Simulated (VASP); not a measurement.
Method: PBE GGA, VASP's PBE PAW potentials (set 64) (plane waves; VASP 6.6.1).

A VASP calculation is set up with these files.

### KPOINTS
```
Automatic mesh
0
Gamma
12 12 12
0 0 0
```

**POSCAR**
```
Sn
1
   -2.8635000000     2.8411840000     1.5992990000
    2.8635000000    -2.8411840000     1.5992990000
    2.8635000000     2.8411840000    -1.5992990000
Sn
2
Direct
  0.2500000000   0.7500000000   0.5000000000
 -0.0000000000   0.0056100000   0.0056100000
```

INCAR:
```
ISMEAR  =  1
EDIFF  =  1E-6   ! SCF stop (eV)
NELM  =  100
LWAVE  =  F
SYSTEM  =  Sn
SIGMA  =  0.1
PREC  =  Accurate
LASPH  =  T
GGA  =  PE
LMAXMIX  =  4   ! l cut-off of mixed one-centre charges
ENCUT  =  300   ! plane-wave cut-off (eV)
ISIF  =  2
ALGO  =  Normal   ! blocked Davidson
LREAL  =  F
LCHARG  =  F
```

POTCAR, in this order: Sn_d (PBE.64 set). Program: vasp_std.

The resulting files:

**OUTCAR**
```
 ion  position               nearest neighbor table
   1  0.250  0.750  0.500-   2 2.94   2 2.95   2 2.95   2 3.00   2 3.71   2 3.72   2 3.72
   2  0.000  0.006  0.006-   1 2.94   1 2.95   1 2.95   1 3.00   1 3.71   1 3.72   1 3.72
  LATTYP: Found a body centered orthorhombic cell.
 ALAT       =     3.1985980000
 B/A-ratio  =     1.7765183371
 C/A-ratio  =     1.7904719505
 Subroutine PRICEL returns:
 Original cell was already a primitive cell.
 Subroutine GETGRP returns: Found  4 space group operations
The static configuration has the point symmetry C_1h.
 The point group associated with its full space group is C_2h.
The dynamic configuration has the point symmetry C_1h.
 Subroutine INISYM returns: Found  4 space group operations
 Subroutine IBZKPT returns following result:
 Found    476 irreducible k-points:

 Following reciprocal coordinates:
            Coordinates               Weight
  0.000000  0.000000  0.000000      1.000000
  0.083333  0.000000  0.000000      4.000000
  0.166667  0.000000  0.000000      4.000000
  0.250000  0.000000 -0.000000      4.000000
  0.333333  0.000000  0.000000      4.000000
  0.416667  0.000000 -0.000000      4.000000
  0.500000  0.000000 -0.000000      2.000000
 -0.000000  0.083333  0.000000      2.000000
  0.083333 -0.000000 -0.083333      2.000000
  0.083333  0.083333 -0.000000      4.000000
  0.083333  0.083333 -0.166667      4.000000
  0.166667  0.083333  0.000000      4.000000
  0.083333  0.166667 -0.250000      4.000000
  0.250000  0.083333 -0.000000      4.000000
  0.083333  0.250000 -0.333333      4.000000
  0.333333  0.083333 -0.000000      4.000000
  0.083333  0.333333 -0.416667      4.000000
  0.416667  0.083333 -0.000000      4.000000
  0.083333  0.416667  0.500000      4.000000
  0.500000  0.083333 -0.000000      4.000000
  0.083333  0.500000  0.416667      4.000000
 -0.416667  0.083333  0.000000      4.000000
  0.083333 -0.416667  0.333333      4.000000
 -0.333333  0.083333  0.000000      4.000000
  0.083333 -0.333333  0.250000      4.000000
 -0.250000  0.083333  0.000000      4.000000
  0.083333 -0.250000  0.166667      4.000000
 -0.166667  0.083333 -0.000000      4.000000
  0.083333 -0.166667  0.083333      4.000000
 -0.083333  0.083333  0.000000      4.000000
  0.000000  0.166667 -0.000000      2.000000
  0.166667  0.000000 -0.166667      2.000000
  0.083333  0.166667 -0.000000      4.000000
  0.166667  0.083333 -0.250000      4.000000
  0.166667  0.166667  0.000000      4.000000
  0.166667  0.166667 -0.333333      4.000000
  0.250000  0.166667 -0.000000      4.000000
  0.166667  0.250000 -0.416667      4.000000
  0.333333  0.166667 -0.000000      4.000000
  0.166667  0.333333  0.500000      4.000000
   k-points           NKPTS =    476   k-points in BZ     NKDIM =    476   number of bands    NBANDS=     18
   number of dos      NEDOS =    301   number of ions     NIONS =      2
   total plane-waves  NPLWV =  21952
   dimension x,y,z NGX =    28 NGY =   28 NGZ =   28
   dimension x,y,z NGXF=    56 NGYF=   56 NGZF=   56
   ions per type =               2
   PREC   = accura    normal or accurate (medium, high low for compatibility)
   ISTART =      0    job   : 0-new  1-cont  2-samecut
   ICHARG =      2    charge: 1-file 2-atom 10-const
   ISPIN  =      1    spin polarized calculation?
   LNONCOLLINEAR =      F non collinear calculations
   LSORBIT =      F    spin-orbit coupling
   INIWAV =      1    electr: 0-lowe 1-rand  2-diag
   ENCUT  =  300.0 eV  22.05 Ry    4.70 a.u.   6.13  6.13  6.13*2*pi/ulx,y,z
   NELM   =    100;   NELMIN=  2; NELMDL= -5     # of ELM steps
   EDIFF  = 0.1E-05   stopping-criterion for ELM
...
```

File OSZICAR:
```
       N       E                     dE             d eps       ncg     rms          rms(c)
DAV:   1     0.171225433709E+03    0.17123E+03   -0.11368E+04 17232   0.180E+03
DAV:   2     0.651213679214E+01   -0.16471E+03   -0.16286E+03 17226   0.369E+02
DAV:   3    -0.720780913867E+01   -0.13720E+02   -0.13602E+02 19828   0.119E+02
DAV:   4    -0.754064098074E+01   -0.33283E+00   -0.33175E+00 19444   0.201E+01
DAV:   5    -0.755225115555E+01   -0.11610E-01   -0.11609E-01 22872   0.326E+00    0.258E+00
DAV:   6    -0.753392185803E+01    0.18329E-01   -0.27045E-02 22324   0.260E+00    0.146E+00
DAV:   7    -0.752734072443E+01    0.65811E-02   -0.20724E-02 22264   0.220E+00    0.148E-01
DAV:   8    -0.752723006024E+01    0.11066E-03   -0.21989E-03 19940   0.687E-01    0.312E-02
DAV:   9    -0.752723892910E+01   -0.88689E-05   -0.58475E-05 20746   0.803E-02    0.140E-02
DAV:  10    -0.752723648409E+01    0.24450E-05   -0.69941E-06 19976   0.355E-02    0.277E-03
DAV:  11    -0.752723645108E+01    0.33012E-07   -0.38391E-07  9220   0.949E-03
   1 F= -.75272365E+01 E0= -.75271810E+01  d E =-.166225E-03
```

**OUTCAR**
```
------------------------ aborting loop because EDIFF is reached ----------------------------------------
  FORCE on cell =-STRESS in cart. coord.  units (eV):
  Direction    XX          YY          ZZ          XY          YZ          ZX
  --------------------------------------------------------------------------------------
  Total        1.7533088      2.1335078      0.8441308      0.0000000      0.0000000      0.1018642
  in kB       53.9737748     65.6778038     25.9856818      0.0000000      0.0000000      3.1357813
  external PRESSURE =      48.5457535 kB  Pullay stress =       0.0000000 kB
  volume of cell :       52.05
      direct lattice vectors                 reciprocal lattice vectors
    -2.863500000  2.841184000  1.599299000     0.000000000  0.175982970  0.312636974
     2.863500000 -2.841184000  1.599299000     0.174611489  0.000000000  0.312636974
     2.863500000  2.841184000 -1.599299000     0.174611489  0.175982970  0.000000000
 POSITION                                       TOTAL-FORCE (eV/Angst)
 -----------------------------------------------------------------------------------
      2.86350      0.00000      0.79965         0.156421      0.000000     -0.027404
      0.03213      0.00000      0.00000        -0.156421     -0.000000      0.027404
 -----------------------------------------------------------------------------------
    total drift:                                0.000183      0.000002      0.000001
  FREE ENERGIE OF THE ION-ELECTRON SYSTEM (eV)
  ---------------------------------------------------
  free  energy   TOTEN  =        -7.5272364511 eV

  energy  without entropy=       -7.5270702262  energy(sigma->0) =       -7.52718104
```
(Selected blocks of OUTCAR.)

At this cut-off the stress carries a Pulay error, which pulls relaxed volumes low.

The crystal is Sn in a distorted beta structure: the tetragonal cell is strained to an orthorhombic one and one atom is shifted slightly off its ideal site, which lowers the symmetry to C2/m and gives the forces. The cell was not relaxed at this level. The run is one of a series of settings (ENCUT = 300 against the base run), some of them coarse on purpose.
